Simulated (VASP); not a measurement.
Output of a VASP run:

File OSZICAR:
```
       N       E                     dE             d eps       ncg     rms          rms(c)
DAV:   1     0.299434036487E+03    0.29943E+03   -0.19466E+04  1050   0.717E+02
DAV:   2     0.271965608825E+02   -0.27224E+03   -0.26677E+03  1043   0.221E+02
DAV:   3     0.129121374656E+02   -0.14284E+02   -0.14212E+02  1126   0.497E+01
DAV:   4     0.127476581142E+02   -0.16448E+00   -0.16423E+00  1092   0.544E+00
DAV:   5     0.127456643166E+02   -0.19938E-02   -0.19930E-02  1104   0.576E-01    0.293E+01
DAV:   6     0.268419379676E+02    0.14096E+02   -0.47005E+01  1011   0.820E+01    0.121E+01
DAV:   7     0.270520690970E+02    0.21013E+00   -0.10977E+01   997   0.145E+01    0.855E+00
DAV:   8     0.272530627057E+02    0.20099E+00   -0.56168E-01  1024   0.480E+00    0.464E+00
DAV:   9     0.272582016767E+02    0.51390E-02   -0.30432E-01  1025   0.225E+00    0.585E-01
DAV:  10     0.272685066750E+02    0.10305E-01   -0.41786E-02   997   0.119E+00    0.285E-01
DAV:  11     0.272690360239E+02    0.52935E-03   -0.64922E-03  1094   0.326E-01    0.105E-01
DAV:  12     0.272690038084E+02   -0.32215E-04   -0.14380E-04  1040   0.579E-02    0.306E-02
DAV:  13     0.272689995491E+02   -0.42593E-05   -0.20642E-05  1009   0.150E-02    0.773E-03
DAV:  14     0.272690000658E+02    0.51671E-06   -0.45670E-06  1003   0.147E-02
   1 F= 0.27269000E+02 E0= 0.27269000E+02  d E =-.364980E-10
```

**OUTCAR**
```
------------------------ aborting loop because EDIFF is reached ----------------------------------------
  FORCE on cell =-STRESS in cart. coord.  units (eV):
  Direction    XX          YY          ZZ          XY          YZ          ZX
  --------------------------------------------------------------------------------------
  Total     -432.0071344   -432.0071344   -430.8264340      0.0000000      0.0000000      0.0000000
  in kB    -4259.1410680  -4259.1410680  -4247.5005903      0.0000000      0.0000000      0.0000000
  external PRESSURE =   -4255.2609088 kB  Pullay stress =       0.0000000 kB
  volume of cell :      162.51
      direct lattice vectors                 reciprocal lattice vectors
    -2.741649000  2.741649000  5.405001000     0.000000000  0.182371996  0.092506921
     2.741649000 -2.741649000  5.405001000     0.182371996  0.000000000  0.092506921
     2.741649000  2.741649000 -5.405001000     0.182371996  0.182371996  0.000000000
  FREE ENERGIE OF THE ION-ELECTRON SYSTEM (eV)
  ---------------------------------------------------
  free  energy   TOTEN  =        27.2690000658 eV

  energy  without entropy=       27.2690000658  energy(sigma->0) =       27.26900007
```
(Selected blocks of OUTCAR.)

File POSCAR:
```
ZnGeP2
1
   -2.7416490000     2.7416490000     5.4050010000
    2.7416490000    -2.7416490000     5.4050010000
    2.7416490000     2.7416490000    -5.4050010000
Zn Ge P
2 2 4
Direct
  0.7500000000   0.2500000000   0.5000000000
  0.0000000000   0.0000000000   0.0000000000
  0.2500000000   0.7500000000   0.5000000000
  0.5000000000   0.5000000000   0.0000000000
  0.1295600000   0.6250000000   0.0045600000
  0.3750000000   0.3795600000   0.5045600000
  0.6204400000   0.1250000000   0.9954400000
  0.8750000000   0.8704400000   0.4954400000
```

### Question
Write an INCAR and KPOINTS that could have produced this output.

### Answer
Several could match; the one computed here: the input of the run itself, PBEsol GGA, plane waves, VASP's PBE PAW potentials (set 64).

KPOINTS:
```
K-points
0
Gamma
4 4 4
0.5 0.5 0.5
```

### INCAR
```
! general
SYSTEM  = ZnGeP2
PREC    = Accurate
ENCUT   = 150
LREAL   = .FALSE.
LASPH   = .TRUE.

! electronic loop
EDIFF   = 1E-6
NELM    = 100
ALGO    = Normal
LMAXMIX = 4

! smearing
ISMEAR  = -1
SIGMA   = 0.02

! functional
GGA     = PS

! ions
ISIF    = 2

! output
LWAVE   = .FALSE.
LCHARG  = .FALSE.
```

POTCAR, in this order: Zn Ge_d P (PBE.64 set). Program: vasp_std.

At this cut-off the stress carries a Pulay error, which pulls relaxed volumes low.

The structure comes from a computed database's ZnGeP2 entry; how it stands against other phases isn't given here. The cell was not relaxed at this level. The run is one of a series of settings (ENCUT = 150, KPOINTS 4×4×4 Γ-centred mesh shifted by (0.5, 0.5, 0.5) against the base run), some of them coarse on purpose.
